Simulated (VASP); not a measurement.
# LiAuF3 (Pm-3m) in VASP: a series of runs, part 2 of 2

VASP 6.6.1. The steps go on from the part before.

### 3 Single point, PBEsol

This run uses another cell than the first one, of 16.62 Å³/atom, 1.010 times its volume.

INCAR

```
SYSTEM = LiAuF3
PREC     = Accurate       ! precision mode
ENCUT    = 520            ! plane-wave cutoff, eV
EDIFF    = 1E-6           ! SCF threshold, eV
ISMEAR   = 0              ! smearing method
SIGMA    = 0.05           ! smearing width, eV
LREAL    = .False.        ! projectors in reciprocal space
LASPH    = .True.         ! aspherical terms in the spheres
NELM     = 60             ! most SCF steps
ALGO     = Normal         ! electronic algorithm
ISIF     = 2              ! what is computed and relaxed
LWAVE    = .False.        ! write WAVECAR
LCHARG   = .False.        ! write CHGCAR
GGA      = PS             ! functional
NBANDS   = 26             ! bands
```

KPOINTS

```
Automatic mesh
0
Gamma
  5 5 5
  0 0 0
```

POSCAR

```
LiAuF3
1.0
    4.3641097458      0.0000000000      0.0000000000
    0.0000000000      4.3641097458      0.0000000000
    0.0000000000      0.0000000000      4.3641097458
Li Au F
1 1 3
Direct
    0.0000000000      0.0000000000      0.0000000000
    0.5000000000      0.5000000000      0.5000000000
    0.5000000000      0.5000000000      0.0000000000
    0.0000000000      0.5000000000      0.5000000000
    0.5000000000      0.0000000000      0.5000000000
```

Potentials or basis: VASP PAW PBE potentials, release 64 (Li_sv, Au, F).

On the command line:

```sh
> cat potpaw_PBE.64/Li_sv/POTCAR potpaw_PBE.64/Au/POTCAR potpaw_PBE.64/F/POTCAR > POTCAR
> mpirun -np 1 vasp_std > vasp.out
```

OUTCAR:

```text
SYSTEM = LiAuF3
   PREC = Accurate
   ENCUT = 520
   EDIFF = 1E-6
   ISMEAR = 0
   LREAL = .False.
   LASPH = .True.
   NELM = 60
   ISIF = 2
   GGA = PS

 ion  position               nearest neighbor table
   1  0.000  0.000  0.000-
   2  0.500  0.500  0.500-   3 2.18   4 2.18   5 2.18   3 2.18   5 2.18   4 2.18
   3  0.500  0.500  0.000-   2 2.18   2 2.18
   4  0.000  0.500  0.500-   2 2.18   2 2.18
   5  0.500  0.000  0.500-   2 2.18   2 2.18

  LATTYP: Found a simple cubic cell.
 ALAT       =     4.3641097458

  Lattice vectors:

 A1 = (   4.3641097458,   0.0000000000,   0.0000000000)
 A2 = (   0.0000000000,   4.3641097458,   0.0000000000)
 A3 = (   0.0000000000,   0.0000000000,   4.3641097458)

Analysis of symmetry for initial positions (statically):
=====================================================================
 Subroutine PRICEL returns:
 Original cell was already a primitive cell.

 Routine SETGRP: Setting up the symmetry group for a
 simple cubic supercell.

 Subroutine GETGRP returns: Found 48 space group operations
 (whereof 48 operations were pure point group operations)
 out of a pool of 48 trial point group operations.

The static configuration has the point symmetry O_h .

Analysis of symmetry for dynamics (positions and initial velocities):
=====================================================================
 Subroutine PRICEL returns:
 Original cell was already a primitive cell.

 Routine SETGRP: Setting up the symmetry group for a
 simple cubic supercell.

 Subroutine GETGRP returns: Found 48 space group operations
 (whereof 48 operations were pure point group operations)
 out of a pool of 48 trial point group operations.

The dynamic configuration has the point symmetry O_h .

 Subroutine INISYM returns: Found 48 space group operations
[... 104 lines left out ...]
   EFERMI_NEDOS =   21; number of points for ismear=-14 and -15
   IALGO  =     38    algorithm
   IMIX   =      4    mixing-type and parameters
     AMIX     =   0.40;   BMIX     =  1.00
     AMIX_MAG =   1.60;   BMIX_MAG =  1.00
  volume/ion in A,a.u.               =      16.62       112.18
  Fermi-wavevector in a.u.,A,eV,Ry     =   1.227068  2.318822 20.486225  1.505695
  Thomas-Fermi vector in A             =   2.362045
   LORBIT       =      0    0 simple, 1 ext, 2 COOP (PROOUT), +10 PAW based schemes
   GGA     = PS    functional components
   LHFCALC =     F    Hartree Fock is set to
   AEXX    =    0.0000 exact exchange contribution
   IVDW    =     0    specifies the selected vdW correction
   LEPSILON=     F    determine dielectric tensor
   LRPA    =     F    only Hartree local field effects (RPA)
 non-spin polarized calculation
 Gauss-broadening in eV      SIGMA  =   0.05
  energy-cutoff  :      520.00
  volume of cell :       83.12
 maximum number of plane-waves:      2257
   NGX = 17   NGY = 17   NGZ = 17

 number of electron      34.9999985 magnetization

 Free energy of the ion-electron system (eV)
  ---------------------------------------------------
  ext. energy  EPLUGINS =         0.00000000
  ---------------------------------------------------
  free energy    TOTEN  =       -18.15944408 eV

  energy without entropy =      -18.15409446  energy(sigma->0) =      -18.15676927

 E-fermi :   1.2628     XC(G=0):  -8.3594

 val. band max:        1.2572252569   @ k =   0.4000   0.2000   0.2000
 cond. band min:       1.6542544627   @ k =   0.0000   0.0000   0.0000
 fundamental gap:      0.3970292058
 Fermi energy:         1.2627870295

 k-point     1 :       0.0000    0.0000    0.0000
  band No.  band energies     occupation
      1     -46.0956      2.00000
      2     -21.8260      2.00000
      3     -21.5030      2.00000
      4     -21.5030      2.00000
      5      -4.3154      2.00000
      6      -4.3154      2.00000
[... 279 lines left out ...]
     25       9.5609      0.00000
     26      10.5181      0.00000

------------------------ aborting loop because EDIFF is reached ----------------------------------------

  FORCE on cell =-STRESS in cart. coord.  units (eV):
  Direction    XX          YY          ZZ          XY          YZ          ZX
  --------------------------------------------------------------------------------------
  -------------------------------------------------------------------------------------
  Total       -0.1860590     -0.1860590     -0.1860590      0.0000000     -0.0000000      0.0000000
  in kB       -3.5865280     -3.5865280     -3.5865280      0.0000000     -0.0000000      0.0000000
  external PRESSURE =      -3.5865280 kB  Pullay stress =       0.0000000 kB

 VOLUME and BASIS-vectors are now :
 -----------------------------------------------------------------------------
  energy-cutoff  :      520.00
  volume of cell :       83.12
      direct lattice vectors                 reciprocal lattice vectors
     4.364109746  0.000000000  0.000000000     0.229141809  0.000000000  0.000000000
     0.000000000  4.364109746  0.000000000     0.000000000  0.229141809  0.000000000
     0.000000000  0.000000000  4.364109746     0.000000000  0.000000000  0.229141809

 POSITION                                       TOTAL-FORCE (eV/Angst)
 -----------------------------------------------------------------------------------
      0.00000      0.00000      0.00000         0.000000      0.000000      0.000000
      2.18205      2.18205      2.18205         0.000000      0.000000      0.000000
      2.18205      2.18205      0.00000         0.000000      0.000000      0.000000
      0.00000      2.18205      2.18205         0.000000      0.000000      0.000000
      2.18205      0.00000      2.18205         0.000000      0.000000      0.000000
 -----------------------------------------------------------------------------------
    total drift:                                0.000000     -0.000000     -0.000000

  FREE ENERGIE OF THE ION-ELECTRON SYSTEM (eV)
  ---------------------------------------------------
  free  energy   TOTEN  =       -18.1594440783 eV

  energy  without entropy=      -18.1540944620  energy(sigma->0) =      -18.15676927
```

stdout:

```text
POSCAR found type information on POSCAR LiAuF
 POSCAR found :  3 types and       5 ions
 scaLAPACK will be used
 -----------------------------------------------------------------------------
|                                                                             |
|                                                                             |
|     You enforced a specific xc type in the INCAR file but a different       |
|     I HOPE YOU KNOW WHAT YOU ARE DOING!                                     |
|                                                                             |
 -----------------------------------------------------------------------------

 LDA part: xc-table for (Slater+PW92), standard interpolation
 POSCAR, INCAR and KPOINTS ok, starting setup
 FFT: planning ... GRIDC
 FFT: planning ... GRID_SOFT
 FFT: planning ... GRID
 WAVECAR not read
 entering main loop
```

Run time: 6.4 s. Hardware: 1 thread of Intel Xeon 6975P-C (Granite Rapids), shared host; peak memory 0.18 GiB.

Results:

| Item | Value |
| --- | --- |
| Free energy | -18.1594 eV |
| Band gap on the k mesh | none (metal or under the smearing width) |

Caveat: the cutoff is under 1.25 times the usual one of these potentials, so pressure, stress and relaxed cells hold a basis-set (Pulay) error; the PAW data sets were made with another functional, which shifts forces and pressure a little; an odd number of electrons without spin polarisation forces a metal; a magnetic or distorted state may lie lower. The run has no spin-orbit coupling, so splittings on Au are missing.
